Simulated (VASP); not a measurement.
The input files of a VASP run:

**POSCAR**
```
K3IO
1
    5.2737274204    -0.0000000000     0.0000000000
   -0.0000000000     5.2737274204    -0.0000000000
    0.0000000000    -0.0000000000     5.2737274204
K I O
3 1 1
Direct
  0.5000000000   0.0000000000   0.0000000000
  0.0000000000   0.5000000000   0.0000000000
  0.0000000000   0.0000000000   0.5000000000
  0.5000000000   0.5000000000   0.5000000000
  0.0000000000   0.0000000000   0.0000000000
```

**INCAR**
```
ALGO = Normal
EDIFF = 1E-7
ENCUT = 520
GGA = PS
ISIF = 2
ISMEAR = -5
LASPH = .TRUE.
LCHARG = .TRUE.
LEFG = .TRUE.
LMAXMIX = 4
LORBIT = 11
LREAL = .FALSE.
LWAVE = .FALSE.
NEDOS = 601
NELM = 100
PREC = Accurate
SYSTEM = K3IO
```

KPOINTS:
```
Automatic mesh
0
Gamma
5 5 5
0 0 0
```

POTCAR, in this order: K_sv I O (PBE.64 set). Program: vasp_std.

Q: Translate this PBEsol calculation to Quantum ESPRESSO's pw.x.

A: One equivalent input (not run):
```
&CONTROL
  calculation = 'scf'
  pseudo_dir = './pseudo'
  outdir = './out'
  tprnfor = .true.
  tstress = .true.
/
&SYSTEM
  ibrav = 0
  nat = 5
  ntyp = 3
  ecutwfc = 84
  occupations = 'tetrahedra'
  input_dft = 'pbesol'
/
&ELECTRONS
  conv_thr = 7.3e-09
  electron_maxstep = 100
/
ATOMIC_SPECIES
  K 39.098 K.upf
  I 126.904 I.upf
  O 15.999 O.upf
CELL_PARAMETERS angstrom
     5.2737274   -0.0000000    0.0000000
    -0.0000000    5.2737274   -0.0000000
     0.0000000   -0.0000000    5.2737274
ATOMIC_POSITIONS crystal
  K    0.5000000  0.0000000  0.0000000
  K    0.0000000  0.5000000  0.0000000
  K    0.0000000  0.0000000  0.5000000
  I    0.5000000  0.5000000  0.5000000
  O    0.0000000  0.0000000  0.0000000
K_POINTS automatic
  5 5 5 0 0 0
```
Limits of the translation: the potentials are each code's own (VASP's PAW set, PseudoDojo norm-conserving files in pw.x), so ENCUT and ecutwfc are chosen apart and not converted; conv_thr bounds pw.x's estimated SCF error, while EDIFF bounds the energy change between steps; the field gradients of LEFG aren't asked of the other code.

The structure comes from a computed database's K3IO entry (Pm-3m); how it stands against other phases isn't given here. It was relaxed first.
